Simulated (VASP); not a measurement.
Method: PBE GGA with D3 dispersion (Becke-Johnson damping), VASP's PBE PAW potentials (set 64) (plane waves; VASP).

VASP ran on this input.

**KPOINTS**
```
Automatic mesh
0
Gamma
11 11 1
0 0 0
```

INCAR:
```
SYSTEM  =  C on Cu
PREC  =  Normal; ENCUT  =  450; LREAL  =  Auto
LASPH  =  .TRUE.; SYMPREC  =  1E-4
EDIFF  =  1E-6; NELM  =  100; NELMIN  =  4
ALGO  =  Normal; LMAXMIX  =  4
ISMEAR  =  1; SIGMA  =  0.1
GGA  =  PE; IVDW  =  12
LWAVE  =  .FALSE.; LCHARG  =  .FALSE.; LORBIT  =  11
LVHAR  =  .TRUE.
DIPOL  =  0.5 0.5 0.5
LDIPOL  =  .TRUE.; IDIPOL  =  3
```

File POSCAR:
```
C on Cu
2.460
  1.0000000000   0.0000000000   0.0000000000
 -0.5000000000   0.8660252033   0.0000000000
  0.0000000000   0.0000000000   9.8181719512
Cu C
4 2
direct
  0.0000000000   0.0000000000   0.3066927616
  0.3333330000   0.6666670000   0.3936051397
  0.6666670000   0.3333330000   0.4799008069
  0.0000000000   0.0000000000   0.5662264450
  0.0000000000   1.0000000000   0.6961677930
  0.6666670000   0.3333330000   0.6962190539
```

POTCAR, in this order: Cu C (PBE.64 set). Program: vasp_std. Read from the step before: WAVECAR.

Output

### OUTCAR
```
 ion  position               nearest neighbor table
   1  0.000  0.000  0.307-   2 2.53   2 2.53   2 2.53
   2  0.333  0.667  0.394-   3 2.52   3 2.52   3 2.52   1 2.53   1 2.53   1 2.53
   3  0.667  0.333  0.480-   2 2.52   2 2.52   2 2.52   4 2.52   4 2.52   4 2.52
   4  0.000  0.000  0.566-   3 2.52   3 2.52   3 2.52
   5  0.000  0.000  0.696-   6 1.42   6 1.42   6 1.42
   6  0.667  0.333  0.696-   5 1.42   5 1.42   5 1.42
  LATTYP: Found a hexagonal cell.
 ALAT       =     2.4600000000
 C/A-ratio  =     9.8181719512
 Subroutine PRICEL returns:
 Original cell was already a primitive cell.
 Subroutine GETGRP returns: Found  6 space group operations
The static configuration has the point symmetry C_3v.
The dynamic configuration has the point symmetry C_3v.
 Subroutine INISYM returns: Found  6 space group operations
 Subroutine IBZKPT returns following result:
 Found     16 irreducible k-points:

 Following reciprocal coordinates:
            Coordinates               Weight
  0.000000  0.000000  0.000000      1.000000
  0.090909 -0.000000  0.000000      6.000000
  0.181818  0.000000  0.000000      6.000000
  0.272727 -0.000000  0.000000      6.000000
  0.363636  0.000000  0.000000      6.000000
  0.454545 -0.000000  0.000000      6.000000
  0.090909  0.090909  0.000000      6.000000
  0.181818  0.090909  0.000000     12.000000
  0.272727  0.090909  0.000000     12.000000
  0.363636  0.090909  0.000000     12.000000
  0.454545  0.090909  0.000000      6.000000
  0.181818  0.181818  0.000000      6.000000
  0.272727  0.181818  0.000000     12.000000
  0.363636  0.181818  0.000000     12.000000
  0.272727  0.272727  0.000000      6.000000
  0.363636  0.272727  0.000000      6.000000
   k-points           NKPTS =     16   k-points in BZ     NKDIM =     16   number of bands    NBANDS=     31
   number of dos      NEDOS =    301   number of ions     NIONS =      6
   total plane-waves  NPLWV =  24696
   dimension x,y,z NGX =    14 NGY =   14 NGZ =  126
   dimension x,y,z NGXF=    28 NGYF=   28 NGZF=  252
   ions per type =               4   2
   PREC   = normal    normal or accurate (medium, high low for compatibility)
   ISTART =      1    job   : 0-new  1-cont  2-samecut
   ICHARG =      0    charge: 1-file 2-atom 10-const
   ISPIN  =      1    spin polarized calculation?
   LNONCOLLINEAR =      F non collinear calculations
   LSORBIT =      F    spin-orbit coupling
   INIWAV =      1    electr: 0-lowe 1-rand  2-diag
   ENCUT  =  450.0 eV  33.07 Ry    5.75 a.u.   4.25  4.25 41.78*2*pi/ulx,y,z
   NELM   =    100;   NELMIN=  4; NELMDL=  0     # of ELM steps
   EDIFF  = 0.1E-05   stopping-criterion for ELM
   LREAL  =      T    real-space projection
   NLSPLINE    = F    spline interpolate recip. space projectors
   LMAXMIX     =    4 max onsite mixed and CHGCAR
   VOSKOWN=      0    Vosko Wilk Nusair interpolation
   EDIFFG = 0.1E-04   stopping-criterion for IOM
   NSW    =      0    number of steps for IOM
   NBLOCK =      1;   KBLOCK =      1    inner block; outer block
   IBRION =     -1    ionic relax: 0-MD 1-quasi-New 2-CG
   NFREE  =      0    steps in history (QN), initial steepest desc. (CG)
   ISIF   =      2    stress and relaxation
   ISYM   =      2    0-nonsym 1-usesym 2-fastsym
   TEIN   =    0.0    initial temperature
   TEBEG  =    0.0;   TEEND  =   0.0 temperature during run
   SMASS  =  -3.00    Nose mass-parameter (am)
   PSTRESS=    0.0 pullay stress
   NELECT =      52.0000    total number of electrons
   EFERMI =   0.00;   METHOD = LEGACY
   ISMEAR =     1;   SIGMA  =   0.10  broadening in eV -4-tet -1-fermi 0-gaus
   IALGO  =     38    algorithm
   LDIAG  =      T    sub-space diagonalisation (order eigenvalues)
   IMIX   =      4    mixing-type and parameters
     AMIX     =   0.40;   BMIX     =  1.00
...
```

### OSZICAR
```
       N       E                     dE             d eps       ncg     rms          rms(c)
DAV:   1    -0.322895496056E+02   -0.32290E+02   -0.17862E-03  1370   0.161E+00    0.585E-02
DAV:   2    -0.322920252529E+02   -0.24756E-02   -0.35052E-02  1374   0.663E+00    0.215E-01
DAV:   3    -0.322893305700E+02    0.26947E-02   -0.21845E-02  1380   0.524E+00    0.260E-02
DAV:   4    -0.322893248676E+02    0.57024E-05   -0.90213E-05  1513   0.418E-01    0.255E-03
DAV:   5    -0.322893261386E+02   -0.12710E-05   -0.18152E-05  1502   0.573E-02    0.169E-03
DAV:   6    -0.322893261329E+02    0.56552E-08   -0.71664E-07   742   0.240E-02
   1 F= -.34548173E+02 E0= -.34548214E+02  d E =0.122661E-03
```

**OUTCAR**
```
------------------------ aborting loop because EDIFF is reached ----------------------------------------
 Edisp (eV)   -2.25885
  FORCE on cell =-STRESS in cart. coord.  units (eV):
  Direction    XX          YY          ZZ          XY          YZ          ZX
  --------------------------------------------------------------------------------------
  Total       2.14424     2.14424     0.08189     0.00000     0.00000     0.00000
  in kB      27.14054    27.14053     1.03654     0.00000     0.00000     0.00000
  external pressure =       18.44 kB  Pullay stress =        0.00 kB
  volume of cell :      126.58
      direct lattice vectors                 reciprocal lattice vectors
     2.460000000  0.000000000  0.000000000     0.406504065  0.234695286  0.000000000
    -1.230000000  2.130422000  0.000000000     0.000000000  0.469390571  0.000000000
     0.000000000  0.000000000 24.152703000     0.000000000  0.000000000  0.041403233
 POSITION                                       TOTAL-FORCE (eV/Angst)
 -----------------------------------------------------------------------------------
      0.00000      0.00000      7.40746         0.000000     -0.000000     -0.011206
     -0.00000      1.42028      9.50663        -0.000000     -0.000000     -0.006768
      1.23000      0.71014     11.59090         0.000000     -0.000000     -0.022618
      0.00000      0.00000     13.67590         0.000000     -0.000000      0.008055
      0.00000      0.00000     16.81433         0.000000     -0.000000      0.014421
      1.23000      0.71014     16.81557        -0.000000      0.000000      0.018117
 -----------------------------------------------------------------------------------
    total drift:                               -0.000232      0.000133     -0.004370
  FREE ENERGIE OF THE ION-ELECTRON SYSTEM (eV)
  ---------------------------------------------------
  free  energy   TOTEN  =       -34.5481727864 eV

  energy  without entropy=      -34.5482954478  energy(sigma->0) =      -34.54821367

 total charge

# of ion       s       p       d       tot
------------------------------------------
    1        0.482   0.341   9.188  10.012
    2        0.471   0.430   9.191  10.092
    3        0.472   0.432   9.192  10.096
    4        0.486   0.350   9.190  10.026
    5        0.867   1.793   0.000   2.660
    6        0.868   1.790   0.000   2.658
--------------------------------------------------
tot          3.647   5.137  36.760  45.544
```
(Selected blocks of OUTCAR.)

At this cut-off the stress carries a Pulay error, which pulls relaxed volumes low.

The cell is a graphene layer on a copper slab, with vacuum, on one in-plane lattice. That lattice is graphene's (2.46 Å), so the copper is compressed in-plane, and this strain is the main source of the large in-plane stress.
